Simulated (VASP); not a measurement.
# Which magnetic order does Fe2O3 (Hematite) take?, part 3 of 4

Aim: compare collinear orders of Fe2O3 (Hematite). The start is a cell from a database of measured crystal structures.

VASP 6.6.1, plane waves and PAW; the level of theory is named at each step.

Still holding for the runs below: The magnetic state follows from one typed start and may not be the lowest.

So far, largest spin moment in the PAW sphere (μB): step 2 (magnetic order, 10 atoms, start order ferro) 4.37.

**3. Magnetic order, 10 atoms, start order antiferro (continued)**

Level of this step: PBE, DFT+U (Fe d 4.5 eV), spin-polarised, from moments of both signs; plane waves and PAW (Fe, O) (VASP).

Spin density in the ac plane of the conventional cell at fractional y = 0.000, with atoms of Fe and O within 0.2 Å of it.

Values in e/Å³, 24 rows by 14 columns, each cell a mean:
```
 0.0  0.0  0.0  0.0  0.0  0.0  0.0  0.0  0.0  0.0  0.0  0.0  0.0  0.0
 0.1  0.1  0.0  0.0  0.0  0.0  0.0  0.0  0.1  0.1  0.1  0.0  0.0  0.1
 2.7  1.2  0.2  0.0  0.0  0.0  0.0  0.0  0.0  0.1  0.0  0.0  0.5  2.1
 5.3  2.5  0.4  0.0  0.0  0.0  0.0  0.0  0.0  0.0  0.0  0.1  1.2  4.2
 1.3  0.5  0.1  0.0  0.0  0.0  0.0  0.0  0.0  0.0  0.0  0.0  0.3  1.0
 0.0  0.0  0.0  0.0 -0.1 -0.1  0.0  0.0  0.0  0.0  0.0  0.0  0.0  0.0
 0.1  0.0  0.0  0.0  0.0 -0.1  0.0  0.0  0.0  0.0  0.0  0.0  0.0  0.1
 2.4  1.0  0.1  0.0  0.0  0.0  0.0  0.0  0.0  0.0  0.0  0.1  0.5  1.9
 5.4  2.6  0.4  0.0  0.0  0.0  0.0  0.0  0.0  0.0  0.0  0.1  1.2  4.3
 1.4  0.7  0.1  0.0  0.0  0.0  0.0  0.0  0.1  0.1  0.1  0.0  0.2  1.1
 0.1  0.0  0.0  0.0  0.0  0.0  0.0  0.0  0.1  0.1  0.1  0.0  0.0  0.0
 0.0  0.0  0.0  0.0  0.0  0.0  0.0  0.0  0.0  0.0  0.0  0.0  0.0  0.0
 0.0  0.0  0.0  0.0  0.0  0.0  0.0  0.0  0.0  0.0  0.0  0.0  0.0  0.0
-0.1 -0.1  0.0  0.0 -0.1 -0.1 -0.1  0.0  0.0  0.0  0.0  0.0  0.0 -0.1
-2.7 -1.1 -0.1  0.0 -0.1 -0.1  0.0  0.0  0.0  0.0  0.0 -0.1 -0.6 -2.1
-5.3 -2.5 -0.4  0.0  0.0  0.0  0.0  0.0  0.0  0.0  0.0 -0.1 -1.2 -4.2
-1.3 -0.6 -0.1  0.0  0.0  0.0  0.0  0.0  0.0  0.0  0.0  0.0 -0.2 -0.9
 0.0  0.0  0.0  0.0  0.0  0.0  0.0  0.0  0.0  0.1  0.0  0.0  0.0  0.0
-0.1  0.0  0.0  0.0  0.0  0.0  0.0  0.0  0.0  0.1  0.0  0.0  0.0 -0.1
-2.4 -1.1 -0.2  0.0  0.0  0.0  0.0  0.0  0.0  0.0  0.0  0.0 -0.5 -1.9
-5.4 -2.5 -0.4  0.0  0.0  0.0  0.0  0.0  0.0  0.0  0.0 -0.1 -1.3 -4.3
-1.4 -0.6 -0.1  0.0 -0.1 -0.1 -0.1  0.0  0.0  0.0  0.0 -0.1 -0.3 -1.1
-0.1  0.0  0.0  0.0 -0.1 -0.1  0.0  0.0  0.0  0.0  0.0  0.0  0.0  0.0
 0.0  0.0  0.0  0.0  0.0  0.0  0.0  0.0  0.0  0.0  0.0  0.0  0.0  0.0
```
Columns run along a (5.0 Å), rows up along c (13.8 Å), edges of the conventional cell, whose origin can differ from the input's. Atoms in or near the plane, at fractional coordinates: Fe at (0.00, 0.86), Fe at (0.00, 0.64), Fe at (0.00, 0.14), Fe at (0.00, 0.36), O at (0.31, 0.75), O at (0.33, 0.42), O at (0.36, 0.08), O at (0.69, 0.25), O at (0.67, 0.58), O at (0.64, 0.92).

Valence density in the ac plane of the conventional cell at fractional y = 0.000, with atoms of Fe and O within 0.2 Å of it. It is the smooth field of the valence electrons, not physical close to the nuclei.

Ten even steps from '0' (0.0 e/Å³) to '9' (6.8 e/Å³), each cell a mean:
```
00000000110000
00000001684100
42000001463113
94000000000027
21011100000001
00159510000000
00146410000000
42000000000013
94000000110027
21000001684102
00000001463000
00000000000000
00001100000000
00027830000000
42025520000013
94000000000027
21000000011001
00000000387300
00000000265200
42000000000013
94101100000027
21027830000002
00015520000000
00000000000000
```
Columns run along a (5.0 Å), rows up along c (13.8 Å), edges of the conventional cell, whose origin can differ from the input's. Atoms in or near the plane, at fractional coordinates: Fe at (0.00, 0.86), Fe at (0.00, 0.64), Fe at (0.00, 0.14), Fe at (0.00, 0.36), O at (0.31, 0.75), O at (0.33, 0.42), O at (0.36, 0.08), O at (0.69, 0.25), O at (0.67, 0.58), O at (0.64, 0.92).

The largest moment at the end is 4.26 μB, and the moments of the cell sum to 0.00 μB.

**4. Magnetic order, 20 atoms, start order antiferro q=(1/2,1/2,1/2)**

System of this step: Fe2O3 (Hematite). The structure is trigonal, space group R-3c (No. 167). Conventional cell: a = 5.038 Å, b = 5.038 Å, c = 13.772 Å, α = 90.00°, β = 90.00°, γ = 120.00°. Fe has 6 O at 1.95 to 2.12 Å nearest. O has 4 Fe at 1.95 to 2.12 Å nearest. Farther neighbours and most contacts between anions are not listed.

Input file INCAR:

```
SYSTEM = Fe2O3
PREC = Normal
ENCUT = 480
EDIFF = 1E-06
NELM = 150
ISMEAR = -1
SIGMA = 0.1
LREAL = Auto
ALGO = Normal
GGA = PE
NBANDS = 98
ISPIN = 2
MAGMOM = 4 -4 4 -4 -4 4 4 -4 0 0 0 0 0 0 0 0 0 0 0 0
LDAU = .TRUE.
LDAUTYPE = 2
LDAUL = 2 -1
LDAUU = 4.5 0
LDAUJ = 0 0
LDAUPRINT = 1
LASPH = .TRUE.
LMAXMIX = 4
LORBIT = 11
LWAVE = .FALSE.
LCHARG = .FALSE.
KPAR = 4
AMIX = 0.2
BMIX = 1E-04
AMIX_MAG = 0.8
BMIX_MAG = 1E-04
```

Input file POSCAR:

```
Fe2O3
1.0
    5.0380000000      2.9086906562      9.1813333334
    0.0000000000      2.9086906562      9.1813333334
    2.5190000000     -1.4543453281      9.1813333334
Fe O
8 12
Direct
    0.8223500000      0.3553000000      0.3553000000
    0.3223500000      0.3553000000      0.3553000000
    0.9276500000      0.1447000000      0.1447000000
    0.4276500000      0.1447000000      0.1447000000
    0.6776500000      0.6447000000      0.6447000000
    0.1776500000      0.6447000000      0.6447000000
    0.5723500000      0.8553000000      0.8553000000
    0.0723500000      0.8553000000      0.8553000000
    0.6809000000      0.9441000000      0.2500000000
    0.1809000000      0.9441000000      0.2500000000
    0.3750000000      0.5559000000      0.9441000000
    0.8750000000      0.5559000000      0.9441000000
    0.0691000000      0.2500000000      0.5559000000
    0.5691000000      0.2500000000      0.5559000000
    0.8191000000      0.0559000000      0.7500000000
    0.3191000000      0.0559000000      0.7500000000
    0.1250000000      0.4441000000      0.0559000000
    0.6250000000      0.4441000000      0.0559000000
    0.4309000000      0.7500000000      0.4441000000
    0.9309000000      0.7500000000      0.4441000000
```

Input file KPOINTS:

```
Automatic mesh
0
Gamma
3 6 6
0 0 0
```

Potentials, in the order of the species: Fe and O (PBE family, release 64).

The run is started by

```
$ mpirun -np 4 vasp_std
```

The program printed:

```text
[banner, memory and clock lines left out]
running    4 mpi-ranks, on    1 nodes
[...]
LDA part: xc-table for (Slater+PW92), standard interpolation
 POSCAR, INCAR and KPOINTS ok, starting setup
[...]
entering main loop
       N       E                     dE             d eps       ncg     rms          rms(c)
DAV:   1     0.172665740548E+04    0.17267E+04   -0.56126E+04  6272   0.154E+03
DAV:   2     0.200798726053E+03   -0.15259E+04   -0.13811E+04  6400   0.433E+02
DAV:   3    -0.147141673779E+03   -0.34794E+03   -0.31550E+03  6748   0.223E+02
DAV:   4    -0.179801645257E+03   -0.32660E+02   -0.32122E+02  7312   0.736E+01
[...]
DAV:  24    -0.134941558338E+03   -0.15302E-04   -0.58599E-05 10384   0.671E-02    0.559E-02
DAV:  25    -0.134941532407E+03    0.25931E-04   -0.68832E-05  8656   0.382E-02    0.385E-02
DAV:  26    -0.134941532958E+03   -0.55103E-06   -0.55433E-06  6406   0.202E-02
   1 F= -.13494153E+03 E0= -.13494141E+03  d E =-.248920E-03  mag=    -0.0000
```

It took 15 min on 4 MPI ranks of Intel Xeon Platinum 8259CL at 2.50GHz (Skylake/Cascade Lake), shared host; peak memory 3.4 GiB; 60 min of CPU time.

OUTCAR, selected parts (step 4):

```text
  Total        7.9942799      7.9942799      4.9090396      0.0000000     -0.0000000      0.0000000
  in kB       63.4654289     63.4654289     38.9721537      0.0000000     -0.0000000      0.0000000
  external PRESSURE =      55.3010038 kB  Pullay stress =       0.0000000 kB

 POSITION                                       TOTAL-FORCE (eV/Angst)
 -----------------------------------------------------------------------------------
      5.03800      2.90869     14.07452         0.000000     -0.000000     -0.195677
      2.51900      1.45435      9.48386         0.000000     -0.000000     -0.195677
      5.03800      2.90869     11.17414         0.000000     -0.000000      0.195677
      2.51900      1.45435      6.58348         0.000000     -0.000000      0.195677
      5.03800      2.90869     18.06014         0.000000     -0.000000      0.394015
      2.51900      1.45435     13.46948         0.000000     -0.000000      0.394015
      5.03800      2.90869     20.96052         0.000000     -0.000000     -0.394015
      2.51900      1.45435     16.36986         0.000000     -0.000000     -0.394015
      4.06012      4.36304     17.21500        -0.139757      0.000000      0.000000
      1.54112      2.90869     12.62433        -0.139757      0.000000      0.000000
      4.26744      1.33465     17.21500         0.069878     -0.121033      0.000000
      6.78644      2.78900     21.80567         0.069878     -0.121033      0.000000
      1.74844      0.11969      8.03367         0.069878      0.121033     -0.000000
      4.26744      1.57404     12.62433         0.069878      0.121033     -0.000000
[...]
-----------------------------------------------------------------------------------
    total drift:                               -0.000002      0.000004      0.000000

  FREE ENERGIE OF THE ION-ELECTRON SYSTEM (eV)
  ---------------------------------------------------
  free  energy   TOTEN  =      -134.9415329579 eV

  energy  without entropy=     -134.9412840378  energy(sigma->0) =     -134.94140850

 magnetization (x)
# of ion       s       p       d       tot
------------------------------------------
    1        0.016   0.024   4.204   4.245
    2       -0.016  -0.024  -4.204  -4.245
    3        0.016   0.024   4.204   4.245
    4       -0.016  -0.024  -4.204  -4.245
    5       -0.023  -0.036  -4.254  -4.312
    6        0.023   0.036   4.254   4.312
    7        0.023   0.036   4.254   4.312
    8       -0.023  -0.036  -4.254  -4.312
    9       -0.019  -0.307   0.000  -0.327
   10        0.019   0.307   0.000   0.327
   11       -0.019  -0.307   0.000  -0.327
   12        0.019   0.307   0.000   0.327
   13       -0.019  -0.307   0.000  -0.327
[...]
--------------------------------------------------
tot          0.000  -0.000   0.000   0.000

[... 3 further parts left out ...]
[key lines of the parts left out:]
E-fermi :   4.4614
```

Spin moment in the PAW sphere by atom:

```
atom  spin moment in the PAW sphere (μB)
 Fe1                                4.25
 Fe2                               -4.25
 Fe3                                4.25
 Fe4                               -4.25
 Fe5                               -4.31
 Fe6                                4.31
 Fe7                                4.31
 Fe8                               -4.31
  O9                               -0.33
 O10                                0.33
 O11                               -0.33
 O12                                0.33
 O13                               -0.33
 O14                                0.33
 O15                                0.00
 O16                                0.00
 O17                                0.00
 O18                                0.00
 O19                                0.00
 O20                                0.00
```

The largest moment at the end is 4.31 μB, and the moments of the cell sum to 0.00 μB.

**5. Magnetic order, 20 atoms, start order antiferro q=(0,0,1/2)**

Changes to INCAR since step 4:

```diff
@@ -12,3 +12,3 @@
 ISPIN = 2
-MAGMOM = 4 -4 4 -4 -4 4 4 -4 0 0 0 0 0 0 0 0 0 0 0 0
+MAGMOM = 4 -4 4 -4 4 -4 -4 4 0 0 0 0 0 0 0 0 0 0 0 0
 LDAU = .TRUE.
```

Input file POSCAR:

```
Fe2O3
1.0
    2.5190000000      1.4543453281      4.5906666667
   -2.5190000000      1.4543453281      4.5906666667
    0.0000000000     -5.8173813124      9.1813333334
Fe O
8 12
Direct
    0.3553000000      0.3553000000      0.1776500000
    0.3553000000      0.3553000000      0.6776500000
    0.1447000000      0.1447000000      0.0723500000
    0.1447000000      0.1447000000      0.5723500000
    0.6447000000      0.6447000000      0.3223500000
    0.6447000000      0.6447000000      0.8223500000
    0.8553000000      0.8553000000      0.4276500000
    0.8553000000      0.8553000000      0.9276500000
    0.5559000000      0.9441000000      0.1250000000
    0.5559000000      0.9441000000      0.6250000000
    0.2500000000      0.5559000000      0.4720500000
    0.2500000000      0.5559000000      0.9720500000
    0.9441000000      0.2500000000      0.2779500000
    0.9441000000      0.2500000000      0.7779500000
    0.4441000000      0.0559000000      0.3750000000
    0.4441000000      0.0559000000      0.8750000000
    0.7500000000      0.4441000000      0.0279500000
    0.7500000000      0.4441000000      0.5279500000
    0.0559000000      0.7500000000      0.2220500000
    0.0559000000      0.7500000000      0.7220500000
```

Input file KPOINTS:

```
Automatic mesh
0
Gamma
6 6 3
0 0 0
```

The run is started by

```
$ mpirun -np 4 vasp_std
```

The program printed:

```text
[banner, memory and clock lines left out]
running    4 mpi-ranks, on    1 nodes
[...]
LDA part: xc-table for (Slater+PW92), standard interpolation
|                                                                             |
|           W    W    AA    RRRRR   N    N  II  N    N   GGGG   !!!           |
|           W    W   A  A   R    R  NN   N  II  NN   N  G    G  !!!           |
|           W    W  A    A  R    R  N N  N  II  N N  N  G       !!!           |
|           W WW W  AAAAAA  RRRRR   N  N N  II  N  N N  G  GGG   !            |
|           WW  WW  A    A  R   R   N   NN  II  N   NN  G    G                |
|           W    W  A    A  R    R  N    N  II  N    N   GGGG   !!!           |
|                                                                             |
|     Your reciprocal lattice and k-lattice belong to different lattice       |
|     classes:                                                                |
|                                                                             |
|        The reciprocal lattice is base-centered monoclinic,                  |
|        whereas your k-lattice is rhombohedral (trigonal).                   |
|                                                                             |
|     Results are often still useful ...                                      |
|                                                                             |

 POSCAR, INCAR and KPOINTS ok, starting setup
[...]
entering main loop
       N       E                     dE             d eps       ncg     rms          rms(c)
DAV:   1     0.173462968511E+04    0.17346E+04   -0.56412E+04 13328   0.155E+03
DAV:   2     0.203523892167E+03   -0.15311E+04   -0.13836E+04 13656   0.434E+02
DAV:   3    -0.147188286663E+03   -0.35071E+03   -0.31812E+03 14372   0.225E+02
DAV:   4    -0.179901512135E+03   -0.32713E+02   -0.32179E+02 15448   0.738E+01
[...]
DAV:  26    -0.134952613642E+03    0.39725E-05   -0.21193E-05 14648   0.555E-02    0.209E-02
DAV:  27    -0.134952611047E+03    0.25948E-05   -0.53927E-06 13008   0.130E-02    0.552E-03
DAV:  28    -0.134952610649E+03    0.39832E-06   -0.27639E-06  9912   0.664E-03
   1 F= -.13495261E+03 E0= -.13495253E+03  d E =-.156248E-03  mag=     0.0000
```

It took 9.8 min on 4 MPI ranks; peak memory 3.1 GiB.

Parts of OUTCAR (step 5):

```text
  Total        7.5530518      8.1539506      4.5277123      0.0000000     -0.1103190      0.0000000
  in kB       59.9625834     64.7330315     35.9448517      0.0000000     -0.8758064      0.0000000
  external PRESSURE =      53.5468222 kB  Pullay stress =       0.0000000 kB

 POSITION                                       TOTAL-FORCE (eV/Angst)
 -----------------------------------------------------------------------------------
      0.00000      0.00000      4.89319         0.009549     -0.289994     -0.278583
      0.00000     -2.90869      9.48386         0.009549     -0.289994     -0.278583
      0.00000      0.00000      1.99281         0.009549      0.289994      0.278583
      0.00000     -2.90869      6.58348         0.009549      0.289994      0.278583
      0.00000      0.00000      8.87881        -0.015263     -0.312580      0.276272
      0.00000     -2.90869     13.46948        -0.015263     -0.312580      0.276272
      0.00000      0.00000     11.77919        -0.015263      0.312580     -0.276272
      0.00000     -2.90869     16.36986        -0.015263      0.312580     -0.276272
     -0.97788      1.45435      8.03367        -0.228491      0.000000     -0.000000
     -0.97788     -1.45435     12.62433        -0.228491      0.000000     -0.000000
     -0.77056     -1.57404      8.03367         0.151188      0.181213      0.004417
     -0.77056     -4.48273     12.62433         0.151188      0.181213      0.004417
      1.74844      0.11969      8.03367         0.151188     -0.181213     -0.004417
      1.74844     -2.78900     12.62433         0.151188     -0.181213     -0.004417
[...]
-----------------------------------------------------------------------------------
    total drift:                                0.000051     -0.000000     -0.000000

  FREE ENERGIE OF THE ION-ELECTRON SYSTEM (eV)
  ---------------------------------------------------
  free  energy   TOTEN  =      -134.9526106487 eV

  energy  without entropy=     -134.9524544006  energy(sigma->0) =     -134.95253252

 magnetization (x)
# of ion       s       p       d       tot
------------------------------------------
    1        0.019   0.031   4.233   4.284
    2       -0.019  -0.031  -4.233  -4.284
    3        0.019   0.031   4.233   4.284
    4       -0.019  -0.031  -4.233  -4.284
    5        0.018   0.029   4.218   4.264
    6       -0.018  -0.029  -4.218  -4.264
    7       -0.018  -0.029  -4.218  -4.264
    8        0.018   0.029   4.218   4.264
    9        0.019   0.303   0.000   0.322
   10       -0.019  -0.303   0.000  -0.322
   11       -0.008  -0.110   0.000  -0.118
   12        0.008   0.110   0.000   0.118
   13        0.008   0.110   0.000   0.118
[...]
--------------------------------------------------
tot          0.000   0.000   0.000   0.000

[... 3 further parts left out ...]
[key lines of the parts left out:]
E-fermi :   4.4816
```

The largest moment at the end is 4.28 μB, and the moments of the cell sum to 0.00 μB.

(Part 3 of 4 ends here.)

[Lines on the potential files, build, host, timing and source positions are cut from VASP's logs without a mark.]

[Logs are printed without paths, hosts, clocks, repeated set-up lines and the standing remarks that a program may print on its own settings, such as how far it seeks lower states.]

[Hosts, paths, dates, database ids (printed as entryN), source tags and the programs' standing remarks are cut or masked in the printed files.]

[Runs that stopped without an error message from VASP are left out.]

[In band tables of VASP the shares of atoms and orbitals are scaled to a sum of 1 inside the atoms' spheres.]
